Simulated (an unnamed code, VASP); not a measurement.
# Cross-check of Nb between VASP and the unnamed code, part 2 of 2

Wanted: the spread between two codes on one cell, functional and k mesh. The cell is taken from a series of runs on this material, whose earlier steps may have relaxed, scaled, displaced or heated it; both programs get it as it stands.

VASP 6.6.1 and the unnamed code.

So far: The starting structure; VASP: zone-centre phonons, PBEsol.

## Step 2: VASP: zone-centre phonons, PBEsol (continued)

Level of this step: PBEsol; plane waves and PAW (Nb_sv) (VASP).

Numbers of over 12 decimals in the logs are rounded to 6 here.

From OUTCAR (step 2):

```text
ion  position               nearest neighbor table
   1  0.000  0.000  0.151-   2 2.85   2 2.85
   2  0.500  0.500  0.206-   1 2.85   1 2.85   3 2.91   3 2.91
   3  0.000  0.000  0.263-   2 2.91   4 2.91   2 2.91   4 2.91
   4  0.500  0.500  0.320-   5 2.85   5 2.85   3 2.91   3 2.91
   5  0.000  0.000  0.375-   4 2.85   4 2.85

  LATTYP: Found a base centered orthorhombic cell.
 ALAT       =     3.2364732944
 B/A-ratio  =     1.3585843441
 C/A-ratio  =    13.1215607924

 Subroutine GETGRP returns: Found  8 space group operations
 (whereof  4 operations were pure point group operations)

The static configuration has the point symmetry C_2v.
 The point group associated with its full space group is D_2h.

 Found     43 irreducible k-points:

   k-points           NKPTS =     43   k-points in BZ     NKDIM =     43   number of bands    NBANDS=     40

   dimension x,y,z NGX =    20 NGY =   20 NGZ =  320
   dimension x,y,z NGXF=    40 NGYF=   40 NGZF=  640

   ENCUT  =  500.0 eV  36.75 Ry    6.06 a.u.   4.98  4.98 77.43*2*pi/ulx,y,z

   NELECT =      65.0000    total number of electrons

 k-points in reciprocal lattice and weights: Automatic mesh
   0.00000000  0.00000000  0.00000000       0.007
   0.08333333 -0.00000000  0.00000000       0.028
   0.16666667 -0.00000000  0.00000000       0.028
   0.25000000 -0.00000000  0.00000000       0.028
   0.33333333 -0.00000000  0.00000000       0.028
   0.41666667  0.00000000  0.00000000       0.028
   0.50000000 -0.00000000  0.00000000       0.014
   0.08333333  0.08333333  0.00000000       0.014
   0.16666667  0.08333333  0.00000000       0.028
[...]
-0.41666667  0.41666667  0.00000000       0.014
   0.50000000  0.50000000  0.00000000       0.007

 average (electrostatic) potential at core
       1 -87.7957       2 -87.4828       3 -87.4394       4 -87.4828       5 -87.7957

 POSITION                                       TOTAL-FORCE (eV/Angst)
 -----------------------------------------------------------------------------------
      0.00000      0.00000      6.40987         0.000000     -0.000000      0.011775
      0.00000      2.19851      8.75191         0.000000      0.000000     -0.000443
      0.00000      0.00000     11.16691         0.000000      0.000000      0.000000
      0.00000      2.19851     13.58190         0.000000      0.000000      0.000443
      0.00000      0.00000     15.92394         0.000000      0.000000     -0.011775
 -----------------------------------------------------------------------------------
    total drift:                               -0.000000     -0.000000      0.000004

 Eigenvectors and eigenvalues of the dynamical matrix
 ----------------------------------------------------

   1 f  =    6.349833 THz    39.897178 2PiTHz  211.807632 cm-1    26.260788 meV
             X         Y         Z           dx          dy          dz
      0.000000  0.000000  6.409869    -0.000000    0.000000    0.218690
      0.000000  2.198511  8.751906     0.000000   -0.000000   -0.520228
      0.000000  0.000000 11.166905    -0.000000   -0.000000    0.602557
      0.000000  2.198511 13.581904     0.000000   -0.000000   -0.520228
      0.000000  0.000000 15.923941    -0.000000    0.000000    0.218690

   2 f  =    5.424082 THz    34.080511 2PiTHz  180.927895 cm-1    22.432190 meV
             X         Y         Z           dx          dy          dz
      0.000000  0.000000  6.409869    -0.000000    0.000000    0.397906
      0.000000  2.198511  8.751906     0.000000   -0.000000   -0.584526
      0.000000  0.000000 11.166905    -0.000000    0.000000    0.000000
      0.000000  2.198511 13.581904     0.000000   -0.000000    0.584526
      0.000000  0.000000 15.923941    -0.000000    0.000000   -0.397906

   3 f  =    4.735971 THz    29.756981 2PiTHz  157.974975 cm-1    19.586392 meV
             X         Y         Z           dx          dy          dz
      0.000000  0.000000  6.409869     0.220795   -0.000000    0.000000
      0.000000  2.198511  8.751906    -0.520836    0.000000   -0.000000
      0.000000  0.000000 11.166905     0.599966   -0.000000   -0.000000
      0.000000  2.198511 13.581904    -0.520836    0.000000   -0.000000
      0.000000  0.000000 15.923941     0.220795   -0.000000    0.000000

   4 f  =    4.212343 THz    26.466929 2PiTHz  140.508627 cm-1    17.420842 meV
             X         Y         Z           dx          dy          dz
      0.000000  0.000000  6.409869     0.000000    0.241465    0.000000
      0.000000  2.198511  8.751906    -0.000000   -0.526906   -0.000000
      0.000000  0.000000 11.166905     0.000000    0.572826   -0.000000
      0.000000  2.198511 13.581904    -0.000000   -0.526906   -0.000000
      0.000000  0.000000 15.923941    -0.000000    0.241465    0.000000

   5 f  =    3.954465 THz    24.846635 2PiTHz  131.906745 cm-1    16.354345 meV
             X         Y         Z           dx          dy          dz
      0.000000  0.000000  6.409869    -0.000000   -0.000000    0.502127
      0.000000  2.198511  8.751906     0.000000    0.000000   -0.171668
      0.000000  0.000000 11.166905    -0.000000   -0.000000   -0.660906
      0.000000  2.198511 13.581904    -0.000000   -0.000000   -0.171668
      0.000000  0.000000 15.923941     0.000000    0.000000    0.502127

   6 f  =    3.784138 THz    23.776440 2PiTHz  126.225257 cm-1    15.649930 meV
             X         Y         Z           dx          dy          dz
      0.000000  0.000000  6.409869     0.000000   -0.381814   -0.000000
      0.000000  2.198511  8.751906    -0.000000    0.595162    0.000000
      0.000000  0.000000 11.166905    -0.000000    0.000000    0.000000
      0.000000  2.198511 13.581904     0.000000   -0.595162    0.000000
      0.000000  0.000000 15.923941    -0.000000    0.381814   -0.000000

   7 f  =    3.640570 THz    22.874378 2PiTHz  121.436357 cm-1    15.056183 meV
             X         Y         Z           dx          dy          dz
      0.000000  0.000000  6.409869    -0.363562   -0.000000   -0.000000
      0.000000  2.198511  8.751906     0.606484    0.000000    0.000000
      0.000000  0.000000 11.166905     0.000000    0.000000    0.000000
      0.000000  2.198511 13.581904    -0.606484   -0.000000    0.000000
      0.000000  0.000000 15.923941     0.363562    0.000000   -0.000000

   8 f  =    2.691495 THz    16.911162 2PiTHz   89.778611 cm-1    11.131124 meV
             X         Y         Z           dx          dy          dz
      0.000000  0.000000  6.409869    -0.000000    0.493134   -0.000000
      0.000000  2.198511  8.751906     0.000000   -0.146866   -0.000000
      0.000000  0.000000 11.166905     0.000000   -0.685929    0.000000
      0.000000  2.198511 13.581904     0.000000   -0.146866   -0.000000
      0.000000  0.000000 15.923941     0.000000    0.493134   -0.000000

   9 f  =    2.108002 THz    13.244967 2PiTHz   70.315379 cm-1     8.717992 meV
             X         Y         Z           dx          dy          dz
      0.000000  0.000000  6.409869    -0.000000    0.000000   -0.584526
      0.000000  2.198511  8.751906     0.000000    0.000000   -0.397906
      0.000000  0.000000 11.166905     0.000000   -0.000000    0.000000
      0.000000  2.198511 13.581904    -0.000000   -0.000000    0.397906
      0.000000  0.000000 15.923941    -0.000000    0.000000    0.584526

  10 f  =    1.837858 THz    11.547600 2PiTHz   61.304331 cm-1     7.600765 meV
             X         Y         Z           dx          dy          dz
      0.000000  0.000000  6.409869     0.502547    0.000000   -0.000000
      0.000000  2.198511  8.751906    -0.168258   -0.000000   -0.000000
      0.000000  0.000000 11.166905    -0.662020   -0.000000   -0.000000
      0.000000  2.198511 13.581904    -0.168258   -0.000000    0.000000
      0.000000  0.000000 15.923941     0.502547   -0.000000    0.000000

  11 f  =    1.381038 THz     8.677320 2PiTHz   46.066482 cm-1     5.711513 meV
             X         Y         Z           dx          dy          dz
      0.000000  0.000000  6.409869    -0.000000    0.595162    0.000000
      0.000000  2.198511  8.751906    -0.000000    0.381814    0.000000
      0.000000  0.000000 11.166905    -0.000000   -0.000000    0.000000
      0.000000  2.198511 13.581904     0.000000   -0.381814    0.000000
      0.000000  0.000000 15.923941     0.000000   -0.595162    0.000000

  12 f  =    0.968425 THz     6.084796 2PiTHz   32.303191 cm-1     4.005083 meV
             X         Y         Z           dx          dy          dz
      0.000000  0.000000  6.409869     0.606484    0.000000    0.000000
      0.000000  2.198511  8.751906     0.363562    0.000000    0.000000
      0.000000  0.000000 11.166905    -0.000000   -0.000000    0.000000
      0.000000  2.198511 13.581904    -0.363562   -0.000000    0.000000
      0.000000  0.000000 15.923941    -0.606484   -0.000000    0.000000

  13 f/i=    0.001476 THz     0.009275 2PiTHz    0.049241 cm-1     0.006105 meV
             X         Y         Z           dx          dy          dz
      0.000000  0.000000  6.409869    -0.000000   -0.000000    0.447262
      0.000000  2.198511  8.751906    -0.000000   -0.000000    0.447094
      0.000000  0.000000 11.166905    -0.000000   -0.000000    0.447357
      0.000000  2.198511 13.581904    -0.000000   -0.000000    0.447094
      0.000000  0.000000 15.923941    -0.000000   -0.000000    0.447262

  14 f/i=    0.005395 THz     0.033898 2PiTHz    0.179958 cm-1     0.022312 meV
             X         Y         Z           dx          dy          dz
      0.000000  0.000000  6.409869     0.445753   -0.000000    0.000000
      0.000000  2.198511  8.751906     0.447682   -0.000000    0.000000
      0.000000  0.000000 11.166905     0.449188   -0.000000    0.000000
      0.000000  2.198511 13.581904     0.447682   -0.000000    0.000000
      0.000000  0.000000 15.923941     0.445753   -0.000000    0.000000

  15 f/i=    0.008755 THz     0.055010 2PiTHz    0.292040 cm-1     0.036208 meV
             X         Y         Z           dx          dy          dz
      0.000000  0.000000  6.409869     0.000000    0.445549    0.000000
      0.000000  2.198511  8.751906     0.000000    0.448108    0.000000
      0.000000  0.000000 11.166905     0.000000    0.448744    0.000000
      0.000000  2.198511 13.581904     0.000000    0.448108    0.000000
      0.000000  0.000000 15.923941     0.000000    0.445549    0.000000

 ELASTIC MODULI CONTR FROM IONIC RELAXATION (kBar)
 Direction    XX          YY          ZZ          XY          YZ          ZX
 --------------------------------------------------------------------------------
 XX        -225.7742   -271.0321   -353.6175      0.0000     -0.0000     -0.0000
 YY        -271.0321   -325.4634   -424.4480      0.0000     -0.0000     -0.0000
 ZZ        -353.6175   -424.4480   -553.8804      0.0000     -0.0000     -0.0000
 XY           0.0000      0.0000      0.0000      0.0000      0.0000      0.0000
 YZ          -0.0000     -0.0000     -0.0000      0.0000   -248.9615      0.0000
 ZX          -0.0000     -0.0000     -0.0000      0.0000      0.0000   -107.1463
 --------------------------------------------------------------------------------
```

## Step 3: unnamed code: zone-centre phonons, PBEsol

The unnamed code runs on its default PAW (the set named soft_2) files.

The same cell, functional, mesh and smearing now go to the unnamed code, which takes its cutoff from its data sets.

The input, input.yaml:

```yaml
crystal:
  lattice:
    - [1.6182366472, 2.198510974, 0.0]
    - [-1.6182366472, 2.198510974, 0.0]
    - [0.0, 0.0, 42.4675810856]
  atoms:
    - { symbol: Nb, position: [0.0, 0.0, 0.1509355756] }
    - { symbol: Nb, position: [0.5, 0.5, 0.2060844006] }
    - { symbol: Nb, position: [0.0, 0.0, 0.2629512846] }
    - { symbol: Nb, position: [0.5, 0.5, 0.3198181686] }
    - { symbol: Nb, position: [0.0, 0.0, 0.3749669936] }
  periodic: [true, true, false]
kpoints:
  mp_grid: { grid: [12, 12, 1] }
hamiltonian:
  xc: pbesol
scf:
  occupations: { method: methfessel_paxton, width: 0.15 }
output:
  eigenvalues: true
phonons:
  method: dfpt
```

Run with:

```
> dft run input.yaml --threads 8 --pin off --max-ram 14336MiB --backend cpu --events-out ev --progress --plain --runs-dir out
```

The log of the run:

```text
Warning: crystal.symmetry: narrowed to the stabiliser of the run's FFT grids — unitary ops 8 → 4. A phonons.method: dfpt run fills in the rows of the dynamical matrix that it does not solve by its symmetry operations, which is exact only for operations that map its FFT grids onto themselves: filled in by any other, the frequencies could depend on the order in which like atoms are typed, or, by more than the grids' own error, on where the crystal sits among the grids' points. Excluded: 4 operations. The run can therefore solve more perturbations, solve them on more k-points, or both, and cost more. [rest of the remark cut]
Engine: dft, aarch64-unknown-linux-gnu
Pseudopotentials: kind: paw
Pseudopotential: Nb, paw, valence charge 13, recommended cutoff 420 eV (normal), Nb.paw
Functional definition: PBEsol
  exchange = pbesol_x
  correlation = pbesol_c
Crystal: 5 atoms, lattice volume = 302.175 Å³
Basis set: ecut = 420 eV, 5991 PW (Γ), exchange–correlation on 40×40×576 points (8 copies of the dense FFT grid, shifted against one another)
Bands: 39, of which v1, the nominal top of the filled ones, is band 33 counted from 1 (32 counted from 0)
Symmetry: 8 space group operations
k-points: 43 of 144 (irreducible under 4 space group operations)
Non-local potential: Nb, projectors of the file, l = 0: 3, l = 1: 2, l = 2: 2, l = 3: 1
PAW form: soft (Blöchl's): semilocal exchange-correlation on the pseudo side does not see the compensation charge
PAW frozen core: Nb, regenerated for the run's functional, and the local potential with it (the file was generated under x = pbe(κ = 0.804, μ = 0.219515), c = pbe(β = 0.066725))
PAW one-centre angular grid: Nb, 590 points (default); XC on 64 Gauss nodes
Initial density: superposition of atomic densities (neutral atoms: chi_scale 0, normalization atom), corrected by the library's trained network
Initial wavefunctions: pseudopotential atomic-orbital guess
Functional: x = pbesol(κ = 0.804, μ = 0.123457), c = pbesol(β = 0.046)
SCF iter   1: F=—  HF=-22475.339518 eV  |F-HF|=—  |Δ(HF+E_count)|=         —  Δρ=8.73e-3  dr2=5.66e0  ethr=1.77e-3  ⟨swp⟩=11.9  Hψ=11217  notcnv=0  defer=1
preconditioner: auto → LDOS  [metal: Δε(μ)=0.012 eV  Ē_g=3.541 eV  σ=0.150 eV  W_gap=0.07  n_scr=28 (ndim 8)  ℏωp=10.7 eV  f_vac=0.669  D(μ)=6.56/eV (n_scr^D=26)  β→1.0]
SCF iter   2: F=—  HF=-22475.203084 eV  |F-HF|=—  |Δ(HF+E_count)|=   1.36e-1  S|Δr|=    0.00e0  Δρ=2.24e-3  dr2=1.26e-1  ethr=1.77e-3  ⟨swp⟩=2.2  Hψ=2152  notcnv=0  defer=27
SCF iter   3: F=—  HF=-22475.203688 eV  |F-HF|=—  |Δ(HF+E_count)|=   6.05e-4  S|Δr|=    0.00e0  Δρ=5.83e-4  dr2=7.84e-3  ethr=1.94e-4  ⟨swp⟩=2.2  Hψ=2072  notcnv=0  defer=27
SCF iter   4: F=—  HF=-22475.204157 eV  |F-HF|=—  |Δ(HF+E_count)|=   4.68e-4  S|Δr|=    0.00e0  Δρ=1.85e-4  dr2=6.04e-4  ethr=1.21e-5  ⟨swp⟩=3.3  Hψ=3161  notcnv=0  defer=27
SCF iter   5: F=—  HF=-22475.204165 eV  |F-HF|=—  |Δ(HF+E_count)|=   8.47e-6  S|Δr|=    0.00e0  Δρ=9.13e-5  dr2=9.12e-5  ethr=9.29e-7  ⟨swp⟩=4.3  Hψ=4069  notcnv=0  defer=27
SCF iter   6: F=—  HF=-22475.204156 eV  |F-HF|=—  |Δ(HF+E_count)|=   9.76e-6  S|Δr|=    0.00e0  Δρ=2.13e-5  dr2=3.18e-6  ethr=1.40e-7  ⟨swp⟩=3.7  Hψ=3633  notcnv=0  defer=27
SCF iter   7: F=—  HF=-22475.204444 eV  |F-HF|=—  |Δ(HF+E_count)|=   2.89e-4  S|Δr|=    0.00e0  Δρ=8.16e-6  dr2=2.56e-7  ethr=4.89e-9  ⟨swp⟩=3.7  Hψ=4084  notcnv=0  defer=20
SCF iter   8: F=—  HF=-22475.204444 eV  |F-HF|=—  |Δ(HF+E_count)|=   7.84e-8  S|Δr|=    0.00e0  Δρ=1.62e-6  dr2=8.51e-9  ethr=3.95e-10  ⟨swp⟩=4.0  Hψ=4173  notcnv=0  defer=20
SCF iter   9: F=—  HF=-22475.204444 eV  |F-HF|=—  |Δ(HF+E_count)|=   2.11e-8  S|Δr|=    0.00e0  Δρ=4.90e-7  dr2=9.81e-10  ethr=1.31e-11  ⟨swp⟩=3.7  Hψ=3799  notcnv=0  defer=20
SCF iter  10: F=—  HF=-22475.204444 eV  |F-HF|=—  |Δ(HF+E_count)|=   4.15e-9  S|Δr|=    0.00e0  Δρ=1.12e-7  dr2=6.74e-11  ethr=1.51e-12  ⟨swp⟩=3.8  Hψ=3700  notcnv=0  defer=20
SCF iter  11: F=-22475.204444 eV  HF=-22475.204444 eV  |F-HF|=2.58e-10  |Δ(HF+E_count)|=  5.17e-10  S|Δr|=    0.00e0  Δρ=3.00e-8  dr2=5.61e-12  ethr=1.00e-12  ⟨swp⟩=21.6  Hψ=14040  notcnv=0
SCF 1 converged in 11 iterations: F = -22475.204444 eV  dr2 = 5.61e-12
  greatest PAW one-centre occupation: 0.998 electrons in one spin orbital (limit 2), on the Nb atom at site 3 (counted from 0), in its partial waves of l = 0
DFPT response loops at Γ: preconditioner auto → none (partly filled bands, converged f_vac=0.668); β = 0.50; Broyden in place of MSR1
SCF converged after 11 iterations
Stability not checked: this state was not tested for a lower state beside it, because cold or Methfessel-Paxton smearing, or corrected tetrahedra, fill the levels in a way that the test cannot read (fill_not_monotonic; see scf.lower_state_search)
Free energy (F): -22475.204444 eV
Harris-Foulkes:  -22475.204444 eV  (|F-HF|=2.58e-10)
Internal energy: -22475.203262 eV  (E = F + TS)
E sigma→0 (E₀):  -22475.204149 eV
Entropy (-TS):   -0.001182 eV (-0.236 meV/atom)
Fermi energy:    -4.685175 eV
--- Per-component energies (eV) ---
  E_band       = -1798.361837
  E_kinetic    = 1981.172148
  E_local      = -362802.629452  (includes V_loc(G=0)·N_el)
  E_nonlocal   = 612.396827
  E_hartree    = 180010.207272
  E_xc         = -872.726187
  E_vxc        = -1063.002146  (∫ρ·V_xc dr)
  E_paw        = -15090.423381  (= ΣΔE_a)
  E_vpaw       = -546.714508  (= ΣTr[D̂ρ^β])
  E_aug_tail   = 0.000032  (compensation charges beyond the density's cutoff)
  E_ewald      = 173685.855934
  E_core_change = 0.943545  (= ΣΔE_core)
  E_smearing   = -0.001182  (= −TS)
  E_closure    = 0.000000  (closes the sum)
  Σ components = -22475.204444   (vs F -22475.204444, Δ=0.00e0)
--- Band table (eV; the first three rows and the last of 43) ---
  k-point 0: bands = [... 29 lower, -5.4385, -5.2049, -5.1691, -4.9330, -4.7793, -3.9728, -3.4730, -3.1850, ... 2 higher]
  k-point 1: bands = [... 29 lower, -5.4964, -5.2032, -5.1227, -5.0719, -4.6555, -4.2505, -3.5944, -3.5222, ... 2 higher]
  k-point 2: bands = [... 29 lower, -5.5473, -5.4867, -5.2119, -4.9562, -4.8356, -4.4208, -4.0429, -3.5526, ... 2 higher]
  k-point 42: bands = [... 29 lower, -5.3722, -4.7419, -3.9106, -2.7758, -2.7388, -2.6756, -2.0618, -2.0028, ... 2 higher]
--- Phonons (Γ-DFPT): 15 representative perturbations + reference, on 43 of 144 k-points (Σ response iterations 75) ---
  ASR residual: 1.418e-4 → 0.000e0 eV/Å²; symmetrization residual: 3.042e-5 eV/Å²
  The last average, over the group as it would stand without the narrowing to the FFT grids, took up to 3.342e-5 eV/Å² of the zone centre's force constants
  ASR residual per site (eV/Å²): 6.08e-5 1.42e-4 3.83e-5 7.48e-5 6.68e-5
  Γ frequencies (cm⁻¹): 0.00 0.00 0.00 30.44 43.41 60.29 70.33 89.12 120.24 125.94 131.22 140.59 157.51 181.22 210.95
  non-analytic LO–TO correction: not included (Born effective charges unavailable; polar crystals: no LO–TO splitting at Γ)
```

Wall time 2.1 min (8 threads of Arm Neoverse V2, shared host); peak memory 2.1 GiB.

## Step 4: Side by side

Known differences besides the potentials themselves: the unnamed code cuts the interaction across the vacuum, VASP repeats the sheet without a dipole correction; the cutoff is 420 eV in the unnamed code and 500 eV in VASP; the unnamed code makes its cores anew for this functional, VASP keeps those of its PBE data sets. Total energies have different zeros and are not compared.

Both answers:

```csv
quantity,unnamed code,VASP,difference
optical mode 1 (cm⁻¹),30.4,32.3,-1.9
optical mode 2 (cm⁻¹),43.4,46.1,-2.7
optical mode 3 (cm⁻¹),60.3,61.3,-1.65 %
optical mode 4 (cm⁻¹),70.3,70.3,+0.02 %
optical mode 5 (cm⁻¹),89.1,89.8,-0.73 %
optical mode 6 (cm⁻¹),120.2,121.4,-0.99 %
optical mode 7 (cm⁻¹),125.9,126.2,-0.23 %
optical mode 8 (cm⁻¹),131.2,131.9,-0.52 %
optical mode 9 (cm⁻¹),140.6,140.5,+0.06 %
optical mode 10 (cm⁻¹),157.5,158.0,-0.29 %
optical mode 11 (cm⁻¹),181.2,180.9,+0.16 %
optical mode 12 (cm⁻¹),210.9,211.8,-0.40 %
```

Modes are paired by rising frequency, not by their patterns, so a pair may set unlike modes beside each other; they are those without the splitting of longitudinal modes. Where the cell holds vacuum, a pressure given here is an average over it and none of the material.

## Step 5: What came out

```json
{
 "r.m.s. difference of the optical zone-centre modes, each program's sorted by frequency (zone-centre phonons, PBEsol)": "1.1 cm⁻¹",
 "difference in optical mode 3 (zone-centre phonons, PBEsol)": "-1.7 %"
}
```

**Reading.** The r.m.s. difference of the optical zone-centre modes, each program's sorted by frequency is 1.1 cm⁻¹ (zone-centre phonons, PBEsol). Among the rows given in per cent, the largest difference of the zone-centre phonons, PBEsol pair is in optical mode 3, -1.7 %. Such differences can come from data sets, numerical settings and the points named under the comparisons, not from the functional's error against experiment.

[Lines on the potential files, build, host, timing and source positions are cut from VASP's logs without a mark.]

[Logs are printed without paths, hosts, clocks, repeated set-up lines and the standing remarks that a program may print on its own settings, such as how far it seeks lower states.]

[Hosts, paths, dates, database ids (printed as entryN), source tags and the programs' standing remarks are cut or masked in the printed files.]

[VASP runs that did not converge can be left out without a line of their own.]
